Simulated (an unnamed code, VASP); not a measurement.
# InP (honeycomb InP monolayer) in two plane-wave programs

One calculation is typed for both programs; each brings its own data sets. How far apart do they land? Of the first pair: The structure shown is the start of the unnamed-code relaxation below; VASP solves that cell, so the two are compared at the walk's first step.

Main program and level: unnamed code; plane waves, with VASP 6.6.1 beside it; PBE with D3(BJ).

### 1. Set-up

The cell holds 2 atoms: 1 P and 1 In. Cell: a = 4.250 Å, b = 4.250 Å, c = 32.000 Å, α = 90.0°, β = 90.0°, γ = 120.0°. Vacuum lies along c.

### 2. The unnamed code: relaxation, PBE with D3(BJ)

The unnamed code runs on its default PAW (the set named soft_2) files.

The two programs are compared at the cell with which this relaxation starts, whose forces are those of its first step.

input.yaml reads:

```yaml
crystal:
  lattice:
    - [4.25, 0.0, 0.0]
    - [-2.125, 3.6806079661, 0.0]
    - [0.0, 0.0, 31.9999999995]
  atoms:
    - { symbol: P, position: [0.6666666667, 0.3333333333, 0.4921875] }
    - { symbol: In, position: [0.3333333333, 0.6666666667, 0.5078125] }
  periodic: [true, true, false]
kpoints:
  mp_grid: { grid: [12, 12, 1] }
hamiltonian:
  xc: pbe
  dispersion: d3bj
scf:
  occupations: { method: fermi_dirac, width: 0.05 }
  convergence: { dr2_threshold: 1.0e-09 }
relax:
  f_tol: 0.004
  max_steps: 90
  cell: {}
output:
  write_potential: true
  write_density: true
  volumetric_format: npy
```

Launch:

```console
> dft run input.yaml --threads 4 --pin off --max-ram 16384MiB --backend cpu --events-out ev --progress --plain --runs-dir out
```

Numbers of over 12 decimals in the logs are rounded to 6 here.

Output:

```text
Warning: relax.cell: scf.convergence.dr2_threshold = 1e-9 eV is looser than the 1.81405895691e-10 eV advised for a relaxation that steers and ends on the stress (1e-10 eV for each atom of the cell: 2, times the square of relax.cell.stress_2d_tol = 0.05 N/m over 10.5 Å (the atoms' height at the walk's start and 5 Å past either face), 4.762e-2 GPa, over a crystal's default 0.05). What an SCF threshold leaves in a stress goes as its square root, and in the free energy as the threshold itself, and one threshold admits the most on a small cell: [figures from the program's tests cut] Set scf.convergence.dr2_threshold to 1.81405895691e-10 eV or tighter. [rest of the remark cut]
Engine: dft, x86_64-unknown-linux-gnu
Pseudopotentials: kind: paw
Pseudopotential: P, paw, valence charge 5, recommended cutoff 420 eV (normal), P.paw
Pseudopotential: In, paw, valence charge 13, recommended cutoff 420 eV (normal), In.paw
Functional definition: PBE
  parameter kappa = 0.804
  parameter beta = 0.066725
  exchange = pbe_x(kappa = kappa, mu = beta*pi^2/3)
  correlation = pbe_c(beta = beta)
Crystal: 2 atoms, lattice volume = 500.563 Å³
Basis set: ecut = 420 eV, 9737 PW (Γ), exchange–correlation on 60×60×432 points (8 copies of the dense FFT grid, shifted against one another)
Bands: 13, of which v1, the nominal top of the filled ones, is band 9 counted from 1 (8 counted from 0)
Symmetry: 6 space group operations
Space group: P3m1 (ITA 156), of the structure as read, at distance tolerance 7.9e-5 Å
k-points: 19 of 144 (time reversal used)
Non-local potential: P, projectors of the file, l = 0: 2, l = 1: 2, l = 2: 2
Non-local potential: In, projectors of the file, l = 0: 2, l = 1: 2, l = 2: 2, l = 3: 2
PAW form: soft (Blöchl's): semilocal exchange-correlation on the pseudo side does not see the compensation charge
PAW one-centre angular grid: P, 110 points (default); XC on 64 Gauss nodes
PAW one-centre angular grid: In, 590 points (default); XC on 64 Gauss nodes
Initial density: superposition of atomic densities (neutral atoms: chi_scale 0, normalization atom), corrected by the library's trained network
Initial wavefunctions: pseudopotential atomic-orbital guess
Functional: x = pbe(κ = 0.804, μ = 0.219515), c = pbe(β = 0.066725)
SCF iter   1: F=—  HF=-6353.385725 eV  |F-HF|=—  |Δ(HF+E_count)|=         —  Δρ=1.43e-3  dr2=1.66e-2  ethr=1.77e-3  ⟨swp⟩=11.0  Hψ=2341  notcnv=0
preconditioner: auto → none  [insulator: Δε(μ)=0.883 eV  Ē_g=13.777 eV  σ=0.050 eV  W_gap=1.00  n_scr=14 (ndim 8)  ℏωp=7.0 eV  f_vac=0.834  D(μ)=0.00/eV (n_scr^D=0)  ε∞_Penn≈1.3]
SCF iter   2: F=—  HF=-6353.385549 eV  |F-HF|=—  |Δ(HF+E_count)|=   1.76e-4  Δρ=4.94e-4  dr2=1.50e-3  ethr=9.25e-5  ⟨swp⟩=4.1  Hψ=728  notcnv=0
SCF iter   3: F=—  HF=-6353.386549 eV  |F-HF|=—  |Δ(HF+E_count)|=   1.00e-3  Δρ=2.02e-4  dr2=3.06e-4  ethr=8.36e-6  ⟨swp⟩=3.1  Hψ=555  notcnv=0
SCF iter   4: F=—  HF=-6353.386864 eV  |F-HF|=—  |Δ(HF+E_count)|=   3.15e-4  Δρ=6.58e-5  dr2=4.68e-5  ethr=1.70e-6  ⟨swp⟩=3.3  Hψ=525  notcnv=0
SCF iter   5: F=—  HF=-6353.386892 eV  |F-HF|=—  |Δ(HF+E_count)|=   2.76e-5  Δρ=3.97e-5  dr2=5.48e-5  ethr=2.60e-7  ⟨swp⟩=2.6  Hψ=446  notcnv=0
SCF iter   6: F=—  HF=-6353.386882 eV  |F-HF|=—  |Δ(HF+E_count)|=   9.96e-6  Δρ=9.50e-6  dr2=5.00e-7  ethr=2.60e-7  ⟨swp⟩=3.2  Hψ=423  notcnv=0
SCF iter   7: F=—  HF=-6353.386842 eV  |F-HF|=—  |Δ(HF+E_count)|=   3.94e-5  Δρ=3.59e-6  dr2=5.73e-8  ethr=2.78e-9  ⟨swp⟩=3.3  Hψ=519  notcnv=0
SCF iter   8: F=—  HF=-6353.386842 eV  |F-HF|=—  |Δ(HF+E_count)|=   1.46e-8  Δρ=9.09e-7  dr2=4.62e-9  ethr=3.18e-10  ⟨swp⟩=2.4  Hψ=449  notcnv=0
SCF iter   9: F=-6353.386842 eV  HF=-6353.386842 eV  |F-HF|=2.40e-10  |Δ(HF+E_count)|=   5.05e-9  Δρ=1.20e-7  dr2=1.49e-10  ethr=5.56e-12  ⟨swp⟩=11.6  Hψ=1838  notcnv=0
SCF 1 converged in 9 iterations: F = -6353.386842 eV  dr2 = 1.49e-10
  greatest PAW one-centre occupation: 0.982 electrons in one spin orbital (limit 2), on the In atom at site 1 (counted from 0), in its partial waves of l = 2
relax step   1: F+E_penalty+E_count = -6353.38684235 eV  Δ(F+E_penalty+E_count) = +0.000e0 eV  max|allowed force component| = 5.385e-2 eV/Å  Δτ_max = 0.0000 Å  P = -0.800 N/m  Ω = 500.563 Å³  fix = [c, alpha, beta]  reactions: c +0.000 N/m  (9 SCF iters, accepted)
[...]
relax step   2: F+E_penalty+E_count = -6353.39448839 eV  Δ(F+E_penalty+E_count) = -7.646e-3 eV  max|allowed force component| = 1.730e-2 eV/Å  Δτ_max = 0.0005 Å  P = -0.309 N/m  Ω = 493.725 Å³  energy of the carried Pulay correction = +1.615e-4 eV  fix = [c, alpha, beta]  reactions: c -0.000 N/m  (7 SCF iters, accepted)
[...]
relax step   3: F+E_penalty+E_count = -6353.39581891 eV  Δ(F+E_penalty+E_count) = -1.331e-3 eV  max|allowed force component| = 4.124e-3 eV/Å  Δτ_max = 0.0012 Å  P = +0.019 N/m  Ω = 489.379 Å³  energy of the carried Pulay correction = +2.653e-4 eV  fix = [c, alpha, beta]  reactions: c +0.000 N/m  (7 SCF iters, accepted)
[...]
relax step   4: F+E_penalty+E_count = -6353.39582180 eV  Δ(F+E_penalty+E_count) = -2.890e-6 eV  max|allowed force component| = 2.179e-4 eV/Å  Δτ_max = 0.0009 Å  P = -0.000 N/m  Ω = 489.560 Å³  energy of the carried Pulay correction = +2.609e-4 eV  fix = [c, alpha, beta]  reactions: c -0.000 N/m  (7 SCF iters, accepted)
[...]
relax step   5: F+E_penalty+E_count = -6353.39555950 eV  Δ(F+E_penalty+E_count) = +2.623e-4 eV  max|allowed force component| = 2.816e-4 eV/Å  Δτ_max = 0.0000 Å  P = -0.001 N/m  Ω = 489.560 Å³  fix = [c, alpha, beta]  reactions: c -0.000 N/m  stress off target by 7.31e-4 N/m on what of the cell is left free  SCF on the basis re-selected at this cell (its energy is not comparable with the rows above)  (6 SCF iters)
basis re-selected at this cell: Δ(F+E_penalty+E_count) = +2.623e-4 eV, ΔP = -0.000 N/m vs the last step (what re-selecting the basis moved, of the pressure what is left beyond the Pulay correction that the steps carried, after the strain that the cell walked since its last selection, with what the two solves' SCF thresholds leave and, on support functions, any second-order correction that the steps lacked; it is no m [...]
SCF converged after 6 iterations
Free energy (F): -6353.395559 eV
Harris-Foulkes:  -6353.395559 eV  (|F-HF|=5.46e-12)
Internal energy: -6353.395559 eV  (E = F + TS)
E sigma→0 (E₀):  -6353.395559 eV
Entropy (-TS):   -0.000000 eV (-0.000 meV/atom)
Fermi energy:    -4.551674 eV
--- Per-component energies (eV) ---
  E_band       = -263.139743
  E_kinetic    = 310.911666
  E_local      = -15394.083768  (includes V_loc(G=0)·N_el)
  E_nonlocal   = 401.020408
  E_hartree    = 7443.861517
  E_xc         = -275.387255
  E_vxc        = -158.056666  (∫ρ·V_xc dr)
  E_paw        = -4724.113550  (= ΣΔE_a)
  E_vpaw       = -310.654442  (= ΣTr[D̂ρ^β])
  E_aug_tail   = 0.000029  (compensation charges beyond the density's cutoff)
  E_ewald      = 5884.654163
  E_disp       = -0.258771  (pairwise vdW)
  E_smearing   = -0.000000  (= −TS)
  E_closure    = -0.000000  (closes the sum)
  Σ components = -6353.395559   (vs F -6353.395559, Δ=0.00e0)
--- Forces (eV/Å), atoms counted from 1 ---
  atom   1  P      0.00000000    -0.00000000    -0.00028237
  atom   2  In    -0.00000000     0.00000000     0.00028090
  max |Σ_I F_I| component: 1.47e-6 eV/Å
--- 2D stress c σ (N/m, compression-positive) ---
       -0.000731       0.000000      -0.000000
        0.000000      -0.000731      -0.000000
       -0.000000      -0.000000      -0.000000
  P = ½ c Tr σ = -0.0007 N/m
--- Band table (eV; the first three rows and the last of 19) ---
  k-point 0: bands = [... 5 lower, -15.2429, -7.1270, -5.3322, -5.3322, -4.0173, -1.6233, -0.3565, -0.1661]
  k-point 1: bands = [... 5 lower, -15.1836, -7.1401, -5.9342, -5.4511, -3.4639, -1.5465, -0.3136, -0.2607]
  k-point 2: bands = [... 5 lower, -15.0094, -7.5257, -6.4536, -5.7417, -2.8514, -1.4434, -0.3273, -0.0333]
  k-point 18: bands = [... 5 lower, -13.7000, -10.3000, -8.0191, -5.1565, -3.0082, 0.2588, 0.3353, 1.6384]
  the weakly bound empty levels are not read free of the cell's end (no_gap_told)
--- Relaxed structure (4 steps of the walk, 4 accepted, 1 SCFs on fresh bases) ---
  F+E_penalty+E_count = -6353.39555950 eV   max|allowed force component| = 2.816e-4 eV/Å   (the final SCF, on the basis selected at the relaxed cell)
  cell:  # Å, volume = 489.5604 Å³
    - [4.203033, 0, 0]
    - [-2.101517, 3.639934, 0]
    - [0, 0, 31.9999999995]
  atoms:
    - { symbol: P, position: [0.666667, 0.333333, 0.492138] }
    - { symbol: In, position: [0.333333, 0.666667, 0.507862] }
```

The job ended after 11 s (4 threads of Intel Xeon Platinum 8488C (Sapphire Rapids), shared host; peak memory 0.81 GiB).

### 3. VASP: single point, PBE with D3(BJ), start cell, pair 1

The same cell, functional, mesh and smearing now go to VASP, with its own data sets.

Lines of VASP's logs that name or quote its potential files are left out.

INCAR reads:

```
SYSTEM = InP
PREC = Accurate
ENCUT = 400
EDIFF = 1E-06
NELM = 120
ISMEAR = -1
SIGMA = 0.05
LREAL = .FALSE.
ALGO = Normal
GGA = PE
IVDW = 12
NBANDS = 15
LORBIT = 11
LWAVE = .FALSE.
LCHARG = .FALSE.
ISIF = 2
LDIPOL = .TRUE.
IDIPOL = 3
DIPOL = 0.5 0.5 0.5
LVHAR = .TRUE.
LASPH = .TRUE.
GGA_COMPAT = .FALSE.
EFERMI = MIDGAP
NELMDL = -8
```

POSCAR reads:

```
InP
1.0
    4.2500000000      0.0000000000      0.0000000000
   -2.1250000000      3.6806080000      0.0000000000
    0.0000000000      0.0000000000     32.0000000000
P In
1 1
Direct
    0.6666666214      0.3333332428      0.4921875000
    0.3333332881      0.6666665761      0.5078125000
```

KPOINTS reads:

```
Automatic mesh
0
Gamma
12 12 1
0 0 0
```

Potentials, in the order of the species: P and In_d (PBE family, release 64).

Launch:

```console
> mpirun -np 1 vasp_std
```

Output:

```text
[banner, memory and clock lines left out]
running    1 mpi-ranks, on    1 nodes
 distrk:  each k-point on    1 cores,    1 groups
 distr:  one band on    1 cores,    1 groups

 POSCAR found type information on POSCAR P In
 POSCAR found :  2 types and       2 ions
 LDA part: xc-table for (Slater+PW92), standard interpolation
 POSCAR, INCAR and KPOINTS ok, starting setup
 FFT: planning ... GRIDC
 FFT: planning ... GRID_SOFT
 FFT: planning ... GRID
 WAVECAR not read
 entering main loop
       N       E                     dE             d eps       ncg     rms          rms(c)
DAV:   1     0.909531429644E+02    0.90953E+02   -0.56834E+03   729   0.640E+02
DAV:   2     0.674324381268E+00   -0.90279E+02   -0.87391E+02   689   0.202E+02
DAV:   3    -0.792810932021E+01   -0.86024E+01   -0.85461E+01   720   0.645E+01
DAV:   4    -0.818800456775E+01   -0.25990E+00   -0.25913E+00   788   0.143E+01
DAV:   5    -0.819845828372E+01   -0.10454E-01   -0.10447E-01   865   0.217E+00
DAV:   6    -0.819896614372E+01   -0.50786E-03   -0.50784E-03   841   0.357E-01
DAV:   7    -0.819897296941E+01   -0.68257E-05   -0.68254E-05   845   0.443E-02
DAV:   8    -0.819897321787E+01   -0.24846E-06   -0.24779E-06   775   0.783E-03    0.527E+00
DAV:   9    -0.757749979635E+01    0.62147E+00   -0.14161E+00   898   0.149E+01    0.324E+00
DAV:  10    -0.755032477426E+01    0.27175E-01   -0.39198E-01   815   0.369E+00    0.993E-01
DAV:  11    -0.754380696020E+01    0.65178E-02   -0.38326E-02   813   0.198E+00    0.550E-01
DAV:  12    -0.754093872367E+01    0.28682E-02   -0.72065E-03   815   0.630E-01    0.163E-01
DAV:  13    -0.754077827467E+01    0.16045E-03   -0.81911E-04   931   0.240E-01    0.137E-01
DAV:  14    -0.754030016074E+01    0.47811E-03   -0.47414E-04   780   0.114E-01    0.427E-02
[...]
DAV:  20    -0.754136028904E+01   -0.94663E-04   -0.23525E-06   648   0.790E-03    0.465E-03
DAV:  21    -0.754143596335E+01   -0.75674E-04   -0.32056E-06   508   0.578E-03    0.559E-03
DAV:  22    -0.754146403388E+01   -0.28071E-04   -0.15947E-06   662   0.665E-03    0.162E-03
DAV:  23    -0.754147073140E+01   -0.66975E-05   -0.15449E-07   614   0.145E-03    0.162E-03
DAV:  24    -0.754147505892E+01   -0.43275E-05   -0.14294E-07   579   0.182E-03    0.924E-04
DAV:  25    -0.754147643776E+01   -0.13788E-05   -0.25379E-08   628   0.625E-04    0.211E-04
DAV:  26    -0.754147768845E+01   -0.12507E-05   -0.40701E-08   509   0.491E-04    0.267E-04
DAV:  27    -0.754147779860E+01   -0.11015E-06   -0.19476E-09   621   0.202E-04
   1 F= -.77936223E+01 E0= -.77936212E+01  d E =-.227657E-05
```

(Continued in part 2 of 2.)

[Lines on the potential files, build, host, timing and source positions are cut from VASP's logs without a mark.]

[Logs are printed without paths, hosts, clocks, repeated set-up lines and the standing remarks that a program may print on its own settings, such as how far it seeks lower states.]

[Hosts, paths, dates, database ids (printed as entryN), source tags and the programs' standing remarks are cut or masked in the printed files.]

[VASP runs that did not converge can be left out without a line of their own.]
